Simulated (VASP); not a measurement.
## A VASP 6.6.1 relaxation on AgF

INCAR

```
LWAVE = .FALSE.
NSW = 40
ENCUT = 600
PREC = Accurate
PSTRESS = 200
GGA = CA
ISIF = 3
IBRION = 2
ISMEAR = -1
EDIFFG = -5E-3
NELM = 99
LASPH = .TRUE.
LCHARG = .FALSE.
NBANDS = 16
SIGMA = 0.02
EDIFF = 1E-7
LREAL = .FALSE.
```

KPOINTS

```
KPOINTS created by Atomic Simulation Environment
0
Gamma
8 8 8
0 0 0
```

POSCAR

```
Ag F
 1.0000000000000000
    -0.0000000000000000    2.7334358092196527    2.7334358092196531
     2.7334358092196527    0.0000000000000000    2.7334358092196531
     2.7334358092196527    2.7334358092196527   -0.0000000000000000
 Ag  F
   1   1
Cartesian
  0.0000000000000000 -0.0000000000000000  0.0000000000000000
  1.3667179046098263  1.3667179046098263  1.3667179046098266
```

The recommended LDA PAW datasets give the neutral cell 18 valence electrons.

Command

```
mpirun -np 1 vasp_std
```

OSZICAR

```
N       E                     dE             d eps       ncg     rms          rms(c)
DAV:   1     0.109592421556E+03    0.10959E+03   -0.99674E+03   928   0.116E+03
DAV:   2    -0.468293725584E+01   -0.11428E+03   -0.10494E+03  1056   0.258E+02
DAV:   3    -0.816770392679E+01   -0.34848E+01   -0.34769E+01  1160   0.473E+01
DAV:   4    -0.818327355603E+01   -0.15570E-01   -0.15569E-01  1176   0.335E+00
DAV:   5    -0.818340533526E+01   -0.13178E-03   -0.13178E-03  1200   0.306E-01    0.590E+00
DAV:   6    -0.739949737836E+01    0.78391E+00   -0.22632E+00  1144   0.168E+01    0.389E+00
DAV:   7    -0.734218249068E+01    0.57315E-01   -0.19283E-01   960   0.547E+00    0.230E+00
DAV:   8    -0.732182867483E+01    0.20354E-01   -0.93809E-02  1048   0.277E+00    0.702E-01
DAV:   9    -0.731928635320E+01    0.25423E-02   -0.60660E-03  1064   0.639E-01    0.823E-02
DAV:  10    -0.731938060842E+01   -0.94255E-04   -0.16709E-04  1096   0.123E-01    0.790E-02
...
DAV:   7    -0.715788864772E+01    0.84139E-07   -0.37977E-07  1056   0.667E-03
   6 F= -.35400632E+01 E0= -.35392009E+01  d E =-.166877E-03
       N       E                     dE             d eps       ncg     rms          rms(c)
DAV:   1    -0.714719336311E+01    0.10695E-01   -0.57703E-02   928   0.249E+00    0.481E-01
DAV:   2    -0.714265147245E+01    0.45419E-02   -0.11144E-02   928   0.104E+00    0.161E-01
DAV:   3    -0.714257979868E+01    0.71674E-04   -0.14510E-04   984   0.143E-01    0.110E-01
DAV:   4    -0.714255139153E+01    0.28407E-04   -0.29124E-05   992   0.498E-02    0.320E-02
DAV:   5    -0.714254919642E+01    0.21951E-05   -0.23230E-06  1064   0.143E-02    0.194E-03
DAV:   6    -0.714254918614E+01    0.10282E-07   -0.22994E-07   952   0.468E-03
   7 F= -.35403319E+01 E0= -.35394488E+01  d E =-.435632E-03
```

From OUTCAR

```
k-points           NKPTS =     29   k-points in BZ     NKDIM =     29   number of bands    NBANDS=     16

   NELECT =      18.0000    total number of electrons

   dimension x,y,z NGX =    32 NGY =   32 NGZ =   32
   dimension x,y,z NGXF=    64 NGYF=   64 NGZF=   64

  energy-cutoff  :      600.00
  volume of cell :       28.86
      direct lattice vectors                 reciprocal lattice vectors
     0.000000000  2.434483481  2.434483481    -0.205382375  0.205382375  0.205382375
     2.434483481 -0.000000000  2.434483481     0.205382375 -0.205382375  0.205382375
     2.434483481  2.434483481  0.000000000     0.205382375  0.205382375 -0.205382375

 k-points in reciprocal lattice and weights: KPOINTS created by Atomic Simulation Env
   0.00000000  0.00000000  0.00000000       0.002
   0.12500000 -0.00000000  0.00000000       0.016
   0.25000000 -0.00000000  0.00000000       0.016
   0.37500000 -0.00000000  0.00000000       0.016
   0.50000000 -0.00000000  0.00000000       0.008
   0.12500000  0.12500000  0.00000000       0.012
   0.25000000  0.12500000  0.00000000       0.047
   0.37500000  0.12500000  0.00000000       0.047
   ...

 E-fermi :   4.0022

 k-point     1 :       0.0000    0.0000    0.0000
  band No.  band energies     occupation
      1     -19.5396      2.00000
      2      -2.5651      2.00000
      3      -2.5651      2.00000
      4      -2.5651      2.00000
      5       1.8738      2.00000
      6       1.8738      2.00000
      7       3.0069      2.00000
      8       4.0157      0.67412
      9       4.0157      0.67411
     10       4.0157      0.67411
     11      18.1267      0.00000
     12      18.1267      0.00000
     13      18.1267      0.00000
     14      22.4642      0.00000
     15      23.5490      0.00000
     16      23.5490      0.00000

 k-point     2 :       0.1250   -0.0000    0.0000
  band No.  band energies     occupation
      1     -19.5168      2.00000
      2      -2.6370      2.00000
      3      -2.5177      2.00000
      4      -2.5177      2.00000
      5       1.8500      2.00000
      6       1.8500      2.00000
      7       3.3201      2.00000
      8       3.9754      1.58409
      9       3.9754      1.58409
     10       3.9896      1.30333
     11      16.4043      0.00000
     12      18.2088      0.00000
     13      18.2088      0.00000
     14      21.7323      0.00000
     15      23.1658      0.00000
     16      23.1658      0.00000

 k-point     3 :       0.2500   -0.0000    0.0000
  band No.  band energies     occupation
      1     -19.4624      2.00000
      2      -2.7019      2.00000
      3      -2.4092      2.00000
      4      -2.4092      2.00000
      5       1.8475      2.00000
      6       1.8475      2.00000
      7       2.9250      2.00000
      8       3.8257      1.99971
      9       3.8257      1.99971
     10       5.1303      0.00000
     11      13.6891      0.00000
     12      18.2450      0.00000
     13      18.2450      0.00000
     14      20.8254      0.00000
     15      22.8763      0.00000
     16      22.8763      0.00000

 ...

  Total        3.5951649      3.5951649      3.5951649     -0.0000000     -0.0000000      0.0000000
  in kB      199.6084448    199.6084448    199.6084448     -0.0000000     -0.0000000      0.0000000
  external PRESSURE =      -0.3915552 kB  Pullay stress =     200.0000000 kB

 POSITION                                       TOTAL-FORCE (eV/Angst)
 -----------------------------------------------------------------------------------
      0.00000      0.00000      0.00000        -0.000000     -0.000000     -0.000000
      1.21724      1.21724      1.21724         0.000000      0.000000      0.000000
 -----------------------------------------------------------------------------------
    total drift:                               -0.000000     -0.000000     -0.000000

  FREE ENERGIE OF THE ION-ELECTRON SYSTEM (eV)
  ---------------------------------------------------
  free  energy   TOTEN  =        -7.1425491861 eV

  energy  without entropy=       -7.1407829599  energy(sigma->0) =       -7.14166607
```

```
ionic step  ΔH (meV/atom)  volume (Å³)  largest force (eV/Å)  pressure (GPa)  electronic steps
         1            0.0        40.85                 0.000           -6.57                14
         2         -375.6        23.92                 0.000           63.78                11
         3         -659.4        29.11                 0.000           18.65                10
         4         -659.9        28.90                 0.000           19.69                 6
         5         -659.7        28.69                 0.000           20.83                 6
         6         -659.8        28.98                 0.000           19.32                 7
         7         -659.9        28.86                 0.000           19.96                 6
```

It converged. Results: relaxed cell vector lengths 3.443, 3.443, 3.443 Å; relaxed cell volume 28.86 Å³.

 The volume moved far on the plane waves of the start cell, so a restart from CONTCAR is due.

On sound settings the LDA relaxation ends at 35.02 Å³.

The run took about 33 s on one core of a shared host (Intel Xeon 6975P-C) and held 0.18 GiB at most.
